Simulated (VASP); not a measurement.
A run of VASP 6.6.1 is set up as follows.

The input INCAR:

```
SYSTEM = TaHSeS
PREC = Accurate ; ENCUT = 520
EDIFF = 1E-6 ; ISMEAR = 0
SIGMA = 0.1 ; LREAL = .FALSE.
LASPH = .TRUE. ; NELM = 150
ALGO = Fast ; ISIF = 2
LWAVE = .FALSE. ; LCHARG = .FALSE.
ISPIN = 2 ; MAGMOM = 0 0 0 1
LORBIT = 11 ; LMAXMIX = 4
LDIPOL = .TRUE. ; IDIPOL = 3
DIPOL = 0.5 0.5 0.311 ; GGA = PE
IVDW = 12 ; IBRION = 2
NSW = 36 ; EDIFFG = -0.025
```

File KPOINTS:

```
regular mesh
0
G
  9 9 1
  0 0 0
```

File POSCAR:

```
TaHSeS
1.0
    3.3748481083      0.0000000000      0.0000000000
   -1.6874240542      2.9227041957      0.0000000000
    0.0000000000      0.0000000000     18.7410736773
Ta S Se H
1 1 1 1
Selective dynamics
Direct
    0.0000000000      0.0000000000      0.3056522398  F F F
    0.3333333333      0.6666666667      0.3863745377  F F F
    0.3333333333      0.6666666667      0.2134349434  F F F
    0.6666666667      1.3333333333      0.3388094920  F F T
```

Potentials or basis: VASP PAW PBE potentials, release 64 (Ta_pv, S, Se, H).

Launch:

```sh
$ cat potpaw_PBE.64/Ta_pv/POTCAR potpaw_PBE.64/S/POTCAR potpaw_PBE.64/Se/POTCAR potpaw_PBE.64/H/POTCAR > POTCAR
$ mpirun -np 1 vasp_std > vasp.out
```

(1) Predict the band gap on the k mesh.

(2) Predict the energy gained by relaxing.

## Answers

(1) 2.18 eV, indirect (least direct gap 2.62 eV).

(2) 142.7 meV/atom.

Caveat: spin-orbit coupling is left out, which moves the levels of the heavy elements.

Run time: the PBE+D3(BJ) relaxation behind this (4 atoms in its input) took 3.9 min (wall time) on one MPI rank of Intel Xeon 6975P-C (Granite Rapids). The host was shared with other jobs, which can slow a run.
